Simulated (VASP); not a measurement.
# NO on Al(100): which site?, part 8 of 8

Which site of Al(100) does NO prefer, and what does it do to the work function?

VASP 6.6.1, plane waves and PAW; the level of theory is named at each step.

So far. Step 10 (Potential and states with the adsorbate, site hollow): The vacuum level lies 5.51 eV above the Fermi level at the upper face; the two faces differ by 1.17 eV, the step that the slab's dipole of 0.210 e·Å makes.

## (11) Relaxing the adsorbate, site bridge

Level of this step: PBE, spin-polarised, with small moments to start from; plane waves and PAW (Al, N, O) (VASP).

Contents of INCAR:

```
SYSTEM = Al16NO
PREC = Normal
ENCUT = 440
EDIFF = 1E-05
NELM = 120
ISMEAR = 1
SIGMA = 0.15
LREAL = Auto
ALGO = Fast
GGA = PE
NBANDS = 57
ISPIN = 2
MAGMOM = 0 0 0 0 0 0 0 0 0 0 0 0 0 0 0 0 0.6 0.6
LORBIT = 11
LWAVE = .FALSE.
LCHARG = .FALSE.
KPAR = 2
NCORE = 2
LASPH = .TRUE.
IBRION = 2
NSW = 50
ISIF = 2
EDIFFG = -0.03
POTIM = 0.4
MAXMIX = 40
IDIPOL = 3
LDIPOL = .TRUE.
DIPOL = 0.5 0.5 0.525
```

Contents of POSCAR:

```
Al16NO
1.0
    5.7133105993      0.0000000000      0.0000000000
    0.0000000000      5.7133105993      0.0000000000
    0.0000000000      0.0000000000     21.0598810017
Al N O
16 1 1
Selective dynamics
Direct
    0.2500000000      0.2500000000      0.3561273700  F F F
    0.7500000000      0.2500000000      0.3561273700  F F F
    0.2500000000      0.7500000000      0.3561273700  F F F
    0.7500000000      0.7500000000      0.3561273700  F F F
    0.0000000000      0.0000000000      0.4520424600  F F F
    0.5000000000      0.0000000000      0.4520424600  F F F
    0.0000000000      0.5000000000      0.4520424600  F F F
    0.5000000000      0.5000000000      0.4520424600  F F F
    0.2500000000      0.2500000000      0.5437060800  T T T
    0.7500000000      0.2500000000      0.5437060800  T T T
    0.2500000000      0.7500000000      0.5437060800  T T T
    0.7500000000      0.7500000000      0.5437060800  T T T
    0.0000000000      0.0000000000      0.6418615400  T T T
    0.5000000000      0.0000000000      0.6418615400  T T T
    0.0000000000      0.5000000000      0.6418615400  T T T
    0.5000000000      0.5000000000      0.6418615400  T T T
    0.2500000000      0.0000000000      0.7083386500  T T T
    0.2500000000      0.0000000000      0.7634196800  T T T
```

Contents of KPOINTS:

```
Automatic mesh
0
Gamma
4 4 1
0 0 0
```

Potentials, in the order of the species: Al, N and O (PBE family, release 64).

Run with:

```
$ mpirun -np 4 vasp_std
```

Output:

```text
[... set-up lines as in an earlier step ...]
 entering main loop
       N       E                     dE             d eps       ncg     rms          rms(c)
DAV:   1     0.204388807119E+03    0.20439E+03   -0.17102E+04  2060   0.665E+02
DAV:   2    -0.417775566527E+02   -0.24617E+03   -0.23186E+03  2738   0.140E+02
DAV:   3    -0.712056115672E+02   -0.29428E+02   -0.27135E+02  2831   0.435E+01
DAV:   4    -0.725822979928E+02   -0.13767E+01   -0.13516E+01  2568   0.106E+01
[...]
RMM:  26    -0.694298664392E+02   -0.49357E-04   -0.48010E-05  1789   0.228E-02    0.799E-03
RMM:  27    -0.694298993000E+02   -0.32861E-04   -0.22525E-05  1590   0.169E-02    0.526E-03
RMM:  28    -0.694298947567E+02    0.45433E-05   -0.16971E-05  1539   0.130E-02
   1 F= -.69429895E+02 E0= -.69429989E+02  d E =-.694299E+02  mag=     0.0147
[... from here on, the cycles between the ionic steps are left out ...]
   2 F= -.67960765E+02 E0= -.67958557E+02  d E =0.146913E+01  mag=     0.8165
   3 F= -.69141416E+02 E0= -.69142642E+02  d E =0.288479E+00  mag=     0.7572
[...]
9 F= -.69668540E+02 E0= -.69669686E+02  d E =-.849037E-02  mag=    -0.5087
  11 F= -.69673019E+02 E0= -.69673181E+02  d E =-.129691E-01  mag=    -0.3816
  13 F= -.69695217E+02 E0= -.69695388E+02  d E =-.778653E-02  mag=    -0.4389
  15 F= -.69691696E+02 E0= -.69691290E+02  d E =0.693087E-02  mag=    -0.4972
  17 F= -.69701664E+02 E0= -.69701303E+02  d E =-.236435E-02  mag=    -0.4080
  19 F= -.69701735E+02 E0= -.69701291E+02  d E =-.243615E-02  mag=    -0.3494
  21 F= -.69701159E+02 E0= -.69700733E+02  d E =0.113802E-02  mag=    -0.3246
  23 F= -.69702869E+02 E0= -.69702449E+02  d E =-.398035E-03  mag=    -0.3558
  25 F= -.69703719E+02 E0= -.69703406E+02  d E =-.563272E-03  mag=    -0.3433
  27 F= -.69703771E+02 E0= -.69703436E+02  d E =-.614801E-03  mag=    -0.3524
  29 F= -.69703999E+02 E0= -.69703740E+02  d E =-.228456E-03  mag=    -0.3466
  31 F= -.69704457E+02 E0= -.69704317E+02  d E =-.291866E-03  mag=    -0.3421
  32 F= -.69704455E+02 E0= -.69704325E+02  d E =-.289831E-03  mag=    -0.3442
  33 F= -.69704517E+02 E0= -.69704401E+02  d E =-.620216E-04  mag=    -0.3458
[...]
trial-energy change:   -0.000062  1 .order   -0.000055   -0.000058   -0.000052
 step:   1.1333(harm=  2.5355)  dis= 0.00179  next Energy=   -69.704716 (dE=-0.261E-03)
 reached required accuracy - stopping structural energy minimisation
```

It took 29 min on 4 MPI ranks of Intel Xeon Platinum 8259CL at 2.50GHz (Skylake/Cascade Lake), shared host; peak memory 1.6 GiB; 1.9 h of CPU time.

From OUTCAR (step 11):

```text
  Total       -5.1286858     -4.6285542      0.8077655      0.0000000      0.0000000      0.0000000
  in kB      -11.9532250    -10.7875881      1.8826271      0.0000000      0.0000000      0.0000000
  external PRESSURE =      -6.9527287 kB  Pullay stress =       0.0000000 kB

 POSITION                                       TOTAL-FORCE (eV/Angst)
 -----------------------------------------------------------------------------------
      1.42833      1.42833      7.50000         0.000000     -0.165815     -0.109284
      4.28498      1.42833      7.50000         0.000000     -0.026822     -0.079376
      1.42833      4.28498      7.50000         0.000000      0.165815     -0.109284
      4.28498      4.28498      7.50000         0.000000      0.026822     -0.079376
      0.00000      0.00000      9.51996         0.109018      0.000000      0.046717
      2.85666      0.00000      9.51996        -0.109018      0.000000      0.046717
      0.00000      2.85666      9.51996         0.195239      0.000000      0.113559
      2.85666      2.85666      9.51996        -0.195239      0.000000      0.113559
      1.42833      1.40714     11.51929         0.000000     -0.029557     -0.002980
      4.28498      1.41325     11.45923        -0.000000     -0.010576      0.004084
      1.42833      4.30617     11.51929         0.000000      0.029557     -0.002980
      4.28498      4.30006     11.45923        -0.000000      0.010576      0.004084
      5.64585      0.00000     13.59792         0.009802      0.000000      0.025084
      2.92412      0.00000     13.59792        -0.009802      0.000000      0.025084
[...]
-----------------------------------------------------------------------------------
    total drift:                                0.000000     -0.000000      0.010686

  FREE ENERGIE OF THE ION-ELECTRON SYSTEM (eV)
  ---------------------------------------------------
  free  energy   TOTEN  =       -69.7045172217 eV

  energy  without entropy=      -69.7041697227  energy(sigma->0) =      -69.70440139

 magnetization (x)
# of ion       s       p       d       tot
------------------------------------------
    1       -0.002  -0.002   0.000  -0.004
    2        0.000   0.001   0.000   0.001
    3       -0.002  -0.002   0.000  -0.004
    4        0.000   0.001   0.000   0.001
    5        0.000  -0.001   0.000  -0.001
    6        0.000  -0.001   0.000  -0.001
    7        0.000  -0.001   0.000  -0.001
    8        0.000  -0.001   0.000  -0.001
    9       -0.001  -0.001   0.000  -0.001
   10       -0.000   0.000   0.000  -0.000
   11       -0.001  -0.001   0.000  -0.001
   12       -0.000   0.000   0.000  -0.000
   13        0.001  -0.002   0.000  -0.000
[...]
--------------------------------------------------
tot         -0.007  -0.207   0.000  -0.214

[... 2 parts as in an earlier step ...]

[... 2 further parts left out ...]
[key lines of the parts left out:]
E-fermi :   0.3348
```

The run keeps the 4 symmetry operations of its start, so it cannot find a distortion of lower symmetry.

The steps of the relaxation (22 of 33):

```csv
step,energy less that of the first step (eV),largest force (eV/Å)
1,0.0000,6.3240
3,0.2885,4.9981
4,-0.1312,2.8241
6,-0.2280,0.5364
7,-0.2301,0.2707
9,-0.2386,0.2315
10,-0.2549,0.1726
12,-0.2575,0.2347
13,-0.2653,0.1439
15,-0.2618,0.9702
16,-0.2694,0.1693
18,-0.2723,0.1067
19,-0.2718,0.0664
21,-0.2713,0.4904
22,-0.2726,0.1108
24,-0.2733,0.0717
25,-0.2738,0.1775
27,-0.2739,0.1129
28,-0.2740,0.1087
30,-0.2743,0.1391
31,-0.2746,0.0330
33,-0.2746,0.0297
```

The atoms that moved most (Å):

```csv
atom,dx,dy,dz,length
Al13,-0.067,0.000,0.080,0.105
Al14,0.067,0.000,0.080,0.105
Al9,0.000,-0.021,0.069,0.072
Al11,0.000,0.021,0.069,0.072
O18,0.000,0.000,0.059,0.059
Al16,0.014,0.000,-0.025,0.029
Al15,-0.014,0.000,-0.025,0.029
N17,0.000,0.000,-0.025,0.025
```

The relaxed structure:

```xyz
18
Lattice="5.7133 0.0000 0.0000 0.0000 5.7133 0.0000 0.0000 0.0000 21.0599" Properties=species:S:1:pos:R:3
Al    1.4283    1.4283    7.5000
Al    4.2850    1.4283    7.5000
Al    1.4283    4.2850    7.5000
Al    4.2850    4.2850    7.5000
Al    0.0000    0.0000    9.5200
Al    2.8567    0.0000    9.5200
Al    0.0000    2.8567    9.5200
Al    2.8567    2.8567    9.5200
Al    1.4283    1.4071   11.5193
Al    4.2850    1.4133   11.4592
Al    1.4283    4.3062   11.5193
Al    4.2850    4.3001   11.4592
Al   -0.0675    0.0000   13.5979
Al    2.9241    0.0000   13.5979
Al   -0.0138    2.8567   13.4926
Al    2.8704    2.8567   13.4926
N     1.4283    0.0000   14.8930
O     1.4283    0.0000   16.1362
```

The run ended after 33 ionic steps, 0.275 eV below its first step, once the forces on the free atoms met EDIFFG = -0.03.

## (12) Potential and states with the adsorbate, site bridge

Contents of INCAR:

```
SYSTEM = Al16NO
PREC = Normal
ENCUT = 440
EDIFF = 1E-06
NELM = 120
ISMEAR = 1
SIGMA = 0.15
LREAL = Auto
ALGO = Fast
GGA = PE
NBANDS = 57
ISPIN = 2
MAGMOM = 0 0 0 0 0 0 0 0 0 0 0 0 0 0 0 0 0.6 0.6
LORBIT = 11
LWAVE = .FALSE.
LCHARG = .FALSE.
KPAR = 2
NCORE = 2
LASPH = .TRUE.
IDIPOL = 3
LDIPOL = .TRUE.
DIPOL = 0.5 0.5 0.526
LVHAR = .TRUE.
LVACPOTAV = .TRUE.
NEDOS = 1500
```

Contents of POSCAR:

```
Al16NO
1.0
    5.7133105993      0.0000000000      0.0000000000
    0.0000000000      5.7133105993      0.0000000000
    0.0000000000      0.0000000000     21.0598810017
Al N O
16 1 1
Selective dynamics
Direct
    0.2500000000      0.2500000000      0.3561273700  F F F
    0.7500000000      0.2500000000      0.3561273700  F F F
    0.2500000000      0.7500000000      0.3561273700  F F F
    0.7500000000      0.7500000000      0.3561273700  F F F
    0.0000000000      0.0000000000      0.4520424600  F F F
    0.5000000000      0.0000000000      0.4520424600  F F F
    0.0000000000      0.5000000000      0.4520424600  F F F
    0.5000000000      0.5000000000      0.4520424600  F F F
    0.2500000000      0.2462922375      0.5469781444  T T T
    0.7500000000      0.2473618253      0.5441262362  T T T
    0.2500000000      0.7537077625      0.5469781444  T T T
    0.7500000000      0.7526381747      0.5441262362  T T T
    0.9881915854      0.0000000000      0.6456790549  T T T
    0.5118084146      0.0000000000      0.6456790549  T T T
    0.9975887036      0.5000000000      0.6406766928  T T T
    0.5024112964      0.5000000000      0.6406766928  T T T
    0.2500000000      0.0000000000      0.7071727397  T T T
    0.2500000000      0.0000000000      0.7662038191  T T T
```

KPOINTS is that of step 11.

Run with:

```
$ mpirun -np 4 vasp_std
```

Output:

```text
[... set-up lines as in an earlier step ...]
 entering main loop
       N       E                     dE             d eps       ncg     rms          rms(c)
DAV:   1     0.200245952577E+03    0.20025E+03   -0.17062E+04  2060   0.665E+02
DAV:   2    -0.416225401248E+02   -0.24187E+03   -0.22747E+03  2756   0.139E+02
DAV:   3    -0.716109660568E+02   -0.29988E+02   -0.27226E+02  2815   0.431E+01
DAV:   4    -0.730313519519E+02   -0.14204E+01   -0.13975E+01  2528   0.107E+01
[...]
RMM:  27    -0.697045173572E+02   -0.70008E-05   -0.19338E-06  2142   0.376E-03    0.180E-03
RMM:  28    -0.697045194332E+02   -0.20759E-05   -0.96638E-07  1965   0.275E-03    0.948E-04
RMM:  29    -0.697045188019E+02    0.63128E-06   -0.54191E-07  1859   0.218E-03
 [... a notice as in an earlier step ...]

   1 F= -.69704519E+02 E0= -.69704404E+02  d E =-.343830E-03  mag=     0.3456
```

It took 2.9 min on 4 MPI ranks; peak memory 1.4 GiB.

OUTCAR, selected parts (step 12):

```text
  Total       -5.1476900     -4.6420483      0.8021777      0.0000000      0.0000000      0.0000000
  in kB      -11.9975174    -10.8190383      1.8696038      0.0000000      0.0000000      0.0000000
  external PRESSURE =      -6.9823173 kB  Pullay stress =       0.0000000 kB

 POSITION                                       TOTAL-FORCE (eV/Angst)
 -----------------------------------------------------------------------------------
      1.42833      1.42833      7.50000         0.000000     -0.165814     -0.109809
      4.28498      1.42833      7.50000         0.000000     -0.026819     -0.079897
      1.42833      4.28498      7.50000         0.000000      0.165814     -0.109809
      4.28498      4.28498      7.50000         0.000000      0.026819     -0.079897
      0.00000      0.00000      9.51996         0.108986      0.000000      0.046221
      2.85666      0.00000      9.51996        -0.108986      0.000000      0.046221
      0.00000      2.85666      9.51996         0.195226      0.000000      0.113126
      2.85666      2.85666      9.51996        -0.195226      0.000000      0.113126
      1.42833      1.40714     11.51929         0.000000     -0.029643     -0.003518
      4.28498      1.41325     11.45923         0.000000     -0.010634      0.003594
      1.42833      4.30617     11.51929         0.000000      0.029643     -0.003518
      4.28498      4.30006     11.45923         0.000000      0.010634      0.003594
      5.64585      0.00000     13.59792         0.010683      0.000000      0.025374
      2.92412      0.00000     13.59792        -0.010683      0.000000      0.025374
[...]
-----------------------------------------------------------------------------------
    total drift:                                0.000000      0.000000      0.019174

  FREE ENERGIE OF THE ION-ELECTRON SYSTEM (eV)
  ---------------------------------------------------
  free  energy   TOTEN  =       -69.7045188019 eV

  energy  without entropy=      -69.7041749723  energy(sigma->0) =      -69.70440419

 magnetization (x)
# of ion       s       p       d       tot
------------------------------------------
    1        0.002   0.002   0.000   0.004
    2       -0.000  -0.001   0.000  -0.001
    3        0.002   0.002   0.000   0.004
    4       -0.000  -0.001   0.000  -0.001
    5       -0.000   0.001   0.000   0.001
    6       -0.000   0.001   0.000   0.001
    7       -0.000   0.001   0.000   0.001
    8       -0.000   0.001   0.000   0.001
    9        0.001   0.001   0.000   0.001
   10        0.000  -0.000   0.000   0.000
   11        0.001   0.001   0.000   0.001
   12        0.000  -0.000   0.000   0.000
   13       -0.001   0.002   0.000   0.000
[...]
--------------------------------------------------
tot          0.007   0.207   0.000   0.214

[... 2 parts as in an earlier step ...]

[... 1 further part left out ...]
[key lines of the parts left out:]
E-fermi :   0.3350
```

The map of layer states is cut here 0.5 eV above the Fermi level, so it leaves out the states above that.

At the end the adsorbate's closest contact with the slab is N-Al at 1.98 Å, 1.50 Å to the side of the slab's atom, and its lowest atom lies 1.30 Å above the highest atom of the slab.

The vacuum level lies 5.50 eV above the Fermi level at the upper face; the two faces differ by 1.19 eV, the step that the slab's dipole of 0.214 e·Å makes.

VASP counts the dipole in electrons times Å, so a positive number points the physical dipole along −c.

The program found no field-free point at its default tolerance, but its printed level agrees with the flat part of the planar average.

On this mesh the fine structure of the density of states is sampling noise, and high empty states may be cut by the number of bands.

## (13) The sites side by side

This step: adsorption sites, PBE; plane waves and PAW (VASP 6.6.1).

This step runs nothing: it gathers the runs above.

The site's symmetry is kept, so a site may be a saddle point. All sites:

```csv
site,adsorption energy (eV),height over the top layer (Å),shortest distance to the metal (Å),bond in the molecule (Å),change of the work function (eV),sideways move (Å)
ontop,-0.867,1.777,1.815,1.204,0.9578,0
hollow,-1.179,1.06,2.291,1.264,1.347,0
bridge,-1.402,1.348,1.979,1.243,1.345,0
```

Each adsorption energy is the energy with the adsorbate less the clean slab (-55.985 eV) and the reference (-12.318 eV, free NO).

## (14) Summary of results

```
ontop start  : -0.87 eV
hollow start : -1.18 eV
bridge start : -1.40 eV
```

What this shows: Among the starts that kept their site, NO is lowest at the bridge site of Al(100), at -1.40 eV against free NO; hollow lies 0.22 eV higher and ontop lies 0.54 eV higher. At that site the work function rises by 1.35 eV from 4.16 eV. The bare lower face moves by +0.14 eV too, a measure of how thin the slab is. The molecule's bond runs from 1.204 Å (ontop) to 1.264 Å (hollow), longer where more metal atoms can donate into its antibonding levels. Symmetry was kept, so any start that stayed on its site may sit on a saddle point. The slab is thin, and zero-point and thermal parts are left out.

[Lines on the potential files, build, host, timing and source positions are cut from VASP's logs without a mark.]

[Logs are printed without paths, hosts, clocks, repeated set-up lines and the standing remarks that a program may print on its own settings, such as how far it seeks lower states.]

[Hosts, paths, dates, database ids (printed as entryN), source tags and the programs' standing remarks are cut or masked in the printed files.]

[Runs that stopped without an error message from VASP are left out.]

[In band tables of VASP the shares of atoms and orbitals are scaled to a sum of 1 inside the atoms' spheres.]
